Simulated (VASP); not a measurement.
All values below come from modified Becke-Johnson potential (mBJ) with spin-orbit coupling, VASP's PBE PAW potentials (set 64) (plane waves; VASP 6.6.1).

Input for VASP

**KPOINTS**
```
Automatic mesh
0
Gamma
6 6 6
0 0 0
```

KPOINTS_OPT:
```
k-points along high-symmetry lines
11
Line-mode
Reciprocal
  0.000000   0.000000   0.000000 ! GAMMA
 -0.500000  -0.500000   0.000000 ! X

 -0.500000  -0.500000   0.000000 ! X
 -0.375000  -0.375000   0.250000 ! U

 -0.375000   0.000000   0.375000 ! K
  0.000000   0.000000   0.000000 ! GAMMA

  0.000000   0.000000   0.000000 ! GAMMA
  0.000000   0.000000   0.500000 ! L

  0.000000   0.000000   0.500000 ! L
 -0.500000  -0.250000   0.250000 ! W

 -0.500000  -0.250000   0.250000 ! W
 -0.500000  -0.500000   0.000000 ! X
```

### POSCAR
```
CdS
1
    0.0000000000     2.9611168655     2.9611168655
    2.9611168655     0.0000000000     2.9611168655
    2.9611168655     2.9611168655     0.0000000000
Cd S
1 1
Direct
  0.0000000000   0.0000000000   0.0000000000
  0.2500000000   0.2500000000   0.2500000000
```

INCAR:
```
! general
SYSTEM      =  CdS
PREC        =  Accurate
ENCUT       =  400   ! plane-wave cut-off (eV)
LREAL       =  .FALSE.   ! projection in real space or not
LASPH       =  .TRUE.   ! aspherical one-centre terms

! electronic loop
EDIFF       =  1E-6   ! SCF stop (eV)
NELM        =  200   ! most electronic steps
ALGO        =  Normal   ! blocked Davidson
LMAXMIX     =  4   ! l cut-off of mixed one-centre charges
LMIXTAU     =  .TRUE.

! smearing
ISMEAR      =  0
SIGMA       =  0.05   ! width (eV)

! functional
METAGGA     =  MBJ
GGA_COMPAT  =  .FALSE.

! spin
MAGMOM      =  0 0 0 0 0 0
LSORBIT     =  .TRUE.

! ions
ISIF        =  0

! output
LWAVE       =  .FALSE.
LCHARG      =  .FALSE.
```

POTCAR, in this order: Cd S (PBE.64 set). Program: vasp_ncl. Read from the step before: WAVECAR.

What VASP printed:

### OSZICAR
```
       N       E                     dE             d eps       ncg     rms          rms(c)
DAV:   1     0.299994500853E+03    0.29999E+03   -0.10032E+00  1144   0.128E+01    0.523E+00
DAV:   2     0.299568086214E+03   -0.42641E+00   -0.23220E+00  1148   0.166E+01    0.180E+01
DAV:   3     0.299235965251E+03   -0.33212E+00   -0.11739E-01  1204   0.290E+00    0.211E+01
DAV:   4     0.299501379518E+03    0.26541E+00   -0.34567E-02  1158   0.240E+00    0.168E+01
DAV:   5     0.300223911501E+03    0.72253E+00   -0.18087E-01  1144   0.345E+00    0.113E+01
DAV:   6     0.300498857121E+03    0.27495E+00   -0.25584E-02  1144   0.141E+00    0.980E+00
DAV:   7     0.300514610254E+03    0.15753E-01   -0.51938E-03  1154   0.725E-01    0.100E+01
DAV:   8     0.301000918714E+03    0.48631E+00   -0.42177E-02  1148   0.238E+00    0.306E+00
DAV:   9     0.301523252448E+03    0.52233E+00   -0.60264E-02  1146   0.228E+00    0.146E+00
DAV:  10     0.301563986987E+03    0.40735E-01   -0.17386E-02  1150   0.118E+00    0.981E-01
DAV:  11     0.301577801718E+03    0.13815E-01   -0.55061E-03  1150   0.656E-01    0.128E+00
DAV:  12     0.301528205484E+03   -0.49596E-01   -0.13943E-03  1160   0.346E-01    0.931E-01
DAV:  13     0.301535632686E+03    0.74272E-02   -0.53515E-04  1158   0.246E-01    0.752E-01
DAV:  14     0.301512982761E+03   -0.22650E-01   -0.19024E-04  1150   0.177E-01    0.468E-01
DAV:  15     0.301498407704E+03   -0.14575E-01   -0.10186E-04  1154   0.896E-02    0.302E-01
DAV:  16     0.301486431870E+03   -0.11976E-01   -0.28862E-05  1160   0.509E-02    0.240E-01
DAV:  17     0.301477674465E+03   -0.87574E-02   -0.16529E-05  1160   0.382E-02    0.122E-01
DAV:  18     0.301465760283E+03   -0.11914E-01   -0.10806E-05  1204   0.359E-02    0.122E-02
DAV:  19     0.301466504490E+03    0.74421E-03   -0.60226E-06  1164   0.253E-02    0.478E-03
DAV:  20     0.301465781802E+03   -0.72269E-03   -0.45270E-07   788   0.654E-03    0.635E-03
DAV:  21     0.301466475418E+03    0.69362E-03   -0.17621E-07   600   0.430E-03    0.188E-03
DAV:  22     0.301466360692E+03   -0.11473E-03   -0.99764E-08   578   0.344E-03    0.519E-03
DAV:  23     0.301466251323E+03   -0.10937E-03   -0.10819E-08   578   0.889E-04    0.676E-03
DAV:  24     0.301466411559E+03    0.16024E-03   -0.39421E-09   578   0.758E-04    0.326E-03
DAV:  25     0.301466514454E+03    0.10289E-03   -0.39606E-09   578   0.607E-04    0.255E-03
DAV:  26     0.301466645766E+03    0.13131E-03   -0.28308E-09   574   0.571E-04    0.109E-03
DAV:  27     0.301466688722E+03    0.42957E-04   -0.14752E-09   572   0.406E-04    0.704E-04
DAV:  28     0.301466720743E+03    0.32020E-04   -0.36381E-10   572   0.192E-04    0.393E-04
DAV:  29     0.301466753579E+03    0.32837E-04   -0.20474E-10   572   0.132E-04    0.370E-05
DAV:  30     0.301466757832E+03    0.42534E-05   -0.97959E-11   572   0.105E-04    0.351E-05
DAV:  31     0.301466755725E+03   -0.21078E-05   -0.12633E-11   572   0.347E-05    0.639E-05
DAV:  32     0.301466758286E+03    0.25608E-05   -0.77130E-12   572   0.269E-05    0.170E-05
DAV:  33     0.301466757869E+03   -0.41614E-06   -0.22212E-12   572   0.126E-05
   1 F= 0.30146676E+03 E0= 0.30146676E+03  d E =-.205491E-13  mag=    -0.0000     0.0000     0.0000
       N       E                     dE             ncg
       N       E                     dE             ncg
       N       E                     dE             ncg
```

### OUTCAR
```
------------------------ aborting loop because EDIFF is reached ----------------------------------------
  volume of cell :       51.93
      direct lattice vectors                 reciprocal lattice vectors
     0.000000000  2.961116866  2.961116866    -0.168855207  0.168855207  0.168855207
     2.961116866  0.000000000  2.961116866     0.168855207 -0.168855207  0.168855207
     2.961116866  2.961116866  0.000000000     0.168855207  0.168855207 -0.168855207
  FREE ENERGIE OF THE ION-ELECTRON SYSTEM (eV)
  ---------------------------------------------------
  free  energy   TOTEN  =       301.4667578694 eV

  energy  without entropy=      301.4667578694  energy(sigma->0) =      301.46675787

     CMBJ =    1.0000

     CMBJA=   -0.0120

     CMBJB=    1.0230

     CMBJE=    0.5000

    CMBJ =    1.2934

 Ion:    1  E_soc:     -0.0494208

 Ion:    2  E_soc:     -0.0022088
```
(Selected blocks of OUTCAR.)

File OUTCAR:
```
 val. band max:        1.1861406091   @ k =   0.0000   0.0000   0.0000

 cond. band min:       3.7259006902   @ k =   0.0000   0.0000   0.0000


 Fermi energy:         1.4273165070

 k-point     1 :       0.0000    0.0000    0.0000
  band No.  band energies     occupation
      1     -10.8047      1.00000
      2     -10.8047      1.00000
      3      -6.4752      1.00000
      4      -6.4752      1.00000
      5      -6.4752      1.00000
      6      -6.4752      1.00000
      7      -5.9473      1.00000
      8      -5.9473      1.00000
      9      -5.5988      1.00000
     10      -5.5988      1.00000
     11      -5.5988      1.00000
     12      -5.5988      1.00000
     13       1.1535      1.00000
     14       1.1535      1.00000
     15       1.1861      1.00000
     16       1.1861      1.00000
     17       1.1861      1.00000
     18       1.1861      1.00000
     19       3.7259      0.00000
     20       3.7259      0.00000
     21       8.6102      0.00000
     22       8.6102      0.00000
     23       8.9845      0.00000
     24       8.9845      0.00000
     25       8.9845      0.00000
     26       8.9845      0.00000

 k-point     2 :       0.1667    0.0000    0.0000
  band No.  band energies     occupation
      1     -10.7258      1.00000
      2     -10.7258      1.00000
      3      -6.4788      1.00000
      4      -6.4423      1.00000
      5      -6.3962      1.00000
      6      -6.3962      1.00000
      7      -5.8900      1.00000
      8      -5.8900      1.00000
      9      -5.6036      1.00000
     10      -5.5944      1.00000
     11      -5.5944      1.00000
     12      -5.5544      1.00000
     13       0.0525      1.00000
     14       0.0525      1.00000
     15       1.0012      1.00000
     16       1.0012      1.00000
     17       1.0124      1.00000
     18       1.0373      1.00000
     19       4.6453      0.00000
     20       4.6453      0.00000
     21       8.4871      0.00000
     22       8.4871      0.00000
...
```

mBJ is a potential without an energy functional, so only the levels count.

The structure comes from a computed database's CdS entry (F-43m); how it stands against other phases isn't given here. It was relaxed first. The cell's shape comes from a PBE relaxation.
